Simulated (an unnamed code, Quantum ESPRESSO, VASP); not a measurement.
CsH in the CsCl-type structure (its high-pressure phase; at ambient pressure CsH is rock salt), with the atoms slightly displaced (P1, 2 atoms in the cell), computed with different codes at matched settings

Self-consistent single point, at a second geometry (atoms moved at random). First geometry:

```
CELL_PARAMETERS angstrom
      3.81459     0.00000     0.00000
      0.00000     3.81459     0.00000
      0.00000     0.00000     3.81459
ATOMIC_POSITIONS crystal
  Cs 0.00000 0.00000 0.00000
  H  0.50000 0.50000 0.50000
```

Second geometry:
```
CsH
1.0
    3.81459     0.00000     0.00000
    0.00000     3.81459     0.00000
    0.00000     0.00000     3.81459
Cs H
1 1
Direct
  0.99251   0.00457   0.99957
  0.50749   0.49543   0.50043
```

Shared settings, as the unnamed code writes them: kpoints.mp_grid.grid = 7 7 7; scf.occupations.method = fixed. Potentials and cutoffs stand in the table.

| code | model | ΔF from the first geometry (meV/atom) | pressure (GPa) | largest force (eV/Å) | gap on the mesh (eV) | cutoff |
|---|---|---|---|---|---|---|
| unnamed code | LDA (PW92), default PAW files made with PBE | 0.3 | -1.93 | 0.020 | 2.762 | 420 eV |
| VASP | LDA (PZ), VASP's LDA PAW potentials (set 64) | 0.3 | -2.22 | 0.021 | 2.737 | 300 eV |
| Quantum ESPRESSO | LDA (PZ), GBRV 1.5 ultrasoft (LDA) pseudopotentials | 0.3 | -1.98 | 0.020 | 2.765 | 40 Ry |

Gaps are read on the mesh.

The spread over the programs that give each value: ΔF from the first geometry within 0.0 meV/atom; pressure within 0.29 GPa; largest force within 0.001 eV/Å; gap on the mesh within 0.028 eV.

The unnamed code's pressure is given at a fixed set of plane waves, as the other plane-wave codes print theirs. The same LDA comes in different parametrisations, which differ slightly.

VASP's run is marked for a possible Pulay error in its stress at this cutoff; no cutoff test was made.

VASP ran the fixed occupations as a Gaussian smearing of 0.01 eV.

The starting cell comes from a database of computed structures (which also holds hypothetical and non-ambient phases and stackings), without a prior relaxation at this level. Its lattice was rescaled by a random factor within 2.5 % of one. For this run, on top of that: atoms moved at random.

Left out of this page: ABINIT, GPAW, CP2K, Elk, FLEUR and SIESTA (not drawn, or without a comparable value).

Keys are those of the unnamed code.
